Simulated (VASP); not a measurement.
VASP runs on TiO2 (space group Pbca) share one base input (PBE GGA, plane waves, VASP's PBE PAW potentials (set 64)) and change the settings named in each case.

POSCAR:
```
TiO2
5.149120
  1.0000000000   0.0000000000   0.0000000000
  0.0000000000   1.7855866634   0.0000000000
  0.0000000000   0.0000000000   1.0602044621
Ti O
8 16
Cart
  0.1379100000   0.6625062197   0.4268171124
  0.8620900000   1.1230804436   0.6333873498
  0.3620900000   1.1230804436   0.9569193434
  0.6379100000   0.6625062197   0.1032851187
  0.6379100000   0.2302871120   0.6333873498
  0.3620900000   1.5552995514   0.4268171124
  0.8620900000   1.5552995514   0.1032851187
  0.1379100000   0.2302871120   0.9569193434
  0.4647100000   0.4815905790   0.4134691382
  0.5352900000   1.3039960844   0.6467353239
  0.0352900000   1.3039960844   0.9435713692
  0.9647100000   0.4815905790   0.1166330929
  0.9647100000   0.4112027527   0.6467353239
  0.0352900000   1.3743839106   0.4134691382
  0.5352900000   1.3743839106   0.1166330929
  0.4647100000   0.4112027527   0.9435713692
  0.8166300000   0.0187129482   0.9024354361
  0.1833700000   1.7668737151   0.1577690260
  0.6833700000   1.7668737151   0.3723332051
  0.3166300000   0.0187129482   0.6878712571
  0.3166300000   0.8740803834   0.1577690260
  0.6833700000   0.9115062799   0.9024354361
  0.1833700000   0.9115062799   0.6878712571
  0.8166300000   0.8740803834   0.3723332051
```

KPOINTS:
```
Regular mesh
0
G
 5 3 5
0 0 0
```

**INCAR**
```
SYSTEM  =  TiO2
PREC  =  Accurate; ENCUT  =  400; LREAL  =  Auto
LASPH  =  T
EDIFF  =  1E-6; NELM  =  100; ALGO  =  Normal
LMAXMIX  =  4
ISMEAR  =  -1; SIGMA  =  0.01
GGA  =  PE
ISIF  =  2
LWAVE  =  F; LCHARG  =  F
```

POTCAR, in this order: Ti_sv O (PBE.64 set). Program: vasp_std.

```tsv
change	pressure (GPa)
base run	-2.00
EDIFF = 1E-01	-1.60
EDIFF = 1E-02	-3.37
EDIFF = 1E-03	-2.29
EDIFF = 1E-04	-1.90
EDIFF = 1E-05	-2.06
EDIFF = 1E-06	-2.00
EDIFF = 1E-08	-2.01
EDIFF = 1E-10	-2.01
EDIFF = 1E-12	-2.01
```

With a loose EDIFF the self-consistency loop stops early, so the pressures in the first rows are unconverged and scatter to both sides of the settled -2.01 GPa.

Energies of different potentials or functionals have different zeros.  At 400 eV the pressure can carry a Pulay error.

Left out are runs that ran out of time, are held back, or changed the cell or the kind of run, fixed moments of cells without a moment, rows past the twelfth, gaps on odd meshes, pressures of charged cells and columns that move by less than the noise.

The structure comes from a computed database's entry for brookite TiO2. The cell was not relaxed at this level, forces remain on its atoms.
